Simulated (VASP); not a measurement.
The cell holds one Rb (bcc) (111) slab, with vacuum along c, ions free to move until forces fall under 0.03 eV/Å, no reconstruction beyond this cell, dipole correction on.

Input:

```yaml
crystal:
  lattice:
    - [8.02197, 0.00000, 0.00000]
    - [-4.01098, 6.94723, 0.00000]
    - [0.00000, 0.00000, 31.43420]
  atoms:
    - { symbol: Rb, position: [0.00000, 0.00000, 0.26711] }
    - { symbol: Rb, position: [0.66667, 0.33333, 0.31682] }
    - { symbol: Rb, position: [0.33333, 0.66667, 0.36684] }
    - { symbol: Rb, position: [0.00000, 0.00000, 0.42200] }
    - { symbol: Rb, position: [0.66667, 0.33333, 0.47439] }
    - { symbol: Rb, position: [0.33333, 0.66667, 0.52561] }
    - { symbol: Rb, position: [0.00000, 0.00000, 0.57800] }
    - { symbol: Rb, position: [0.66667, 0.33333, 0.63316] }
    - { symbol: Rb, position: [0.33333, 0.66667, 0.68318] }
    - { symbol: Rb, position: [0.00000, 0.00000, 0.73289] }
```

Computed with PBE GGA, VASP's PBE PAW potentials (set 64) (plane waves; VASP). Numerical set-up: 400 eV cut-off, 4×4×1 Γ-centred mesh, first-order Methfessel-Paxton smearing of 0.10 eV, potentials Rb_sv.

Slab and bulk use different k-meshes, so the surface energy is good to a few per cent at best.

Task: Predict its surface energy, work function, band gap (on the k-mesh).

Result: 
| Quantity | Result |
|---|---|
| surface energy | 6 meV/Å² |
| work function | 2.22 eV |
| band gap (on the k-mesh) | none (metal, semimetal or under 0.01 eV) |

The cell is a thin slab with vacuum, built from Rb (bcc): (111) face.
